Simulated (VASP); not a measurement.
Runs of VASP 6.6.1 on BBr2. It takes space group I4/mmm (No. 139, tetragonal). The conventional cell has a = 4.683 Å, b = 4.683 Å, c = 5.919 Å, α = 90.00°, β = 90.00°, γ = 90.00°. Around B (site symmetry 4/mmm) lie 8 Br at 2.77 Å. Br (site symmetry -4m2) has 4 B at 2.77 Å and 2 Br at 2.96 Å as nearest neighbours. The cell was built by a generator and needn't be a form met in nature.

| task | level | potentials or basis | spin | cell | k mesh | cutoff (eV) | smearing | gap on the mesh (eV) | pressure (GPa) | relaxed volume (Å³/atom) |
| --- | --- | --- | --- | --- | --- | --- | --- | --- | --- | --- |
| single point | PBE | VASP PAW PBE potentials, release 64 (B, Br) | off | as given | 8 × 8 × 8 | 520 | fermi-dirac 0.05 eV | none | 3.5 | - |
| relaxation of cell and atoms | PBE | VASP PAW PBE potentials, release 64 (B, Br) | off | relaxed | 8 × 8 × 8 | 600 | gaussian 0.05 eV | none | 0.0 | (a) |
| single point | PBE+TS | VASP PAW PBE potentials, release 64 (B, Br) | off | volume scaled by 1.15 | 8 × 8 × 8 | 520 | tetrahedron | none | -2.2 | - |
| relaxation of cell and atoms | RPBE | VASP PAW PBE potentials, release 64 (B, Br) | off | relaxed | 8 × 8 × 8 | 600 | gaussian 0.05 eV | none | 0.0 | 27.26 |
| band structure | PBEsol | VASP PAW PBE potentials, release 64 (B_h, Br) | SOC, no magnetisation | volume scaled by 0.8 | 6 × 6 × 6 | 900 | gaussian 0.05 eV | - | (b) | - |

Problem. Estimate the missing entries.

Solution. (a) 25.49; (b) 15.2.

Caveats: an odd number of electrons without spin polarisation forces a metal (some runs); a magnetic or distorted state may lie lower (some runs); the volume moved by over 15 % at a fixed basis, so the end points are rough (some runs); the PAW data sets were made with another functional, which shifts forces and pressure a little (some runs); atom-pairwise D2, TS and ULG terms overbind metals (some runs); pairwise dispersion overbinds metals, which lowers pressure and volume (some runs); tetrahedron occupations give inexact forces and stress in metals (some runs).

A k mesh can miss the band edges, and rows without SOC leave out spin-orbit coupling on Br.

A gap of «none» marks a metal or a gap under the smearing width.

Cost: 5 timed runs behind this (inputs of 3 atoms) took 26 s to 14 min of wall time each (median 2.4 min), on one MPI rank of Intel Xeon 6975P-C (Granite Rapids). Of these: PBE single point, 26 s; PBE cell relaxation, 2.4 min; RPBE cell relaxation, 3 min; PBEsol band structure with spin-orbit coupling, 14 min. Launch command of the longest: `mpirun -np 1 vasp_ncl > vasp.out`. Each time covers all that its run computed. The hosts were shared with other jobs.
